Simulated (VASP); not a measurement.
Wanted: the native input for a VASP 6.6.1 run.

```yaml
Task: relaxation of cell and atoms
Functional: PBE
Potentials_or_basis: VASP PAW PBE potentials, release 64 (Al, Cl)
Cutoff: 600 eV
k_mesh: 12 × 12 × 12
Occupations: gaussian, width 0.1 eV
Spin: no spin polarisation
Dipole_correction: no
Further_INCAR_settings: ALGO = Normal; EDIFF = 1e-06; IBRION = 2; EDIFFG = -0.01; NSW = 100; ISIF = 3
```

The structure of Al2Cl lies in POSCAR:

```
Al2Cl
1.0
    0.0000000000      3.4594934088      3.4594934088
    3.4594934088      0.0000000000      3.4594934088
    3.4594934088      3.4594934088      0.0000000000
Al Cl
2 1
Direct
    0.2500000000      0.2500000000      0.2500000000
    0.7500000000      0.7500000000      0.7500000000
    0.0000000000      0.0000000000      0.0000000000
```

The cell was built by a generator and needn't be a form met in nature.

The cell isn't the ideal one: species swapped into the TbH2 type (Fm-3m, No. 225).

One way to write it, as run:

INCAR

```
PREC = Accurate
ENCUT = 600
EDIFF = 1E-6
ISMEAR = 0
SIGMA = 0.1
LREAL = False
LASPH = True
NELM = 100
ALGO = Normal
ISIF = 3
LWAVE = False
LCHARG = False
GGA = PE
IBRION = 2
NSW = 100
EDIFFG = -0.01
```

KPOINTS

```
Automatic mesh
0
Gamma
  12 12 12
```

Potentials or basis: VASP PAW PBE potentials, release 64 (Al, Cl).

Run with:

```sh
$ cat potpaw_PBE.64/Al/POTCAR potpaw_PBE.64/Cl/POTCAR > POTCAR
$ mpirun -np 1 vasp_std > vasp.out
```

It gave:

| Quantity | Value |
| --- | --- |
| Relaxed volume | 27.99 Å³/atom |
| Relaxed cell | a = 4.916 Å, b = 4.916 Å, c = 4.916 Å, α = 60.00°, β = 60.00°, γ = 60.00° |
| Space group after relaxing (to 0.05 Å) | Fm-3m (No. 225) |
| Energy gained by relaxing | 0.4 meV/atom |
| Ionic steps | 3 |
| Pressure after relaxing | 0.0 GPa |
| Band gap on the k mesh | none (metal or under the smearing width) |

Caveat: an odd number of electrons without spin polarisation forces a metal; a magnetic or distorted state may lie lower.

Wall time 51 s on 1 thread of Intel(R) Xeon(R) 6975P-C (Granite Rapids) (shared host), peak memory 0.28 GiB.
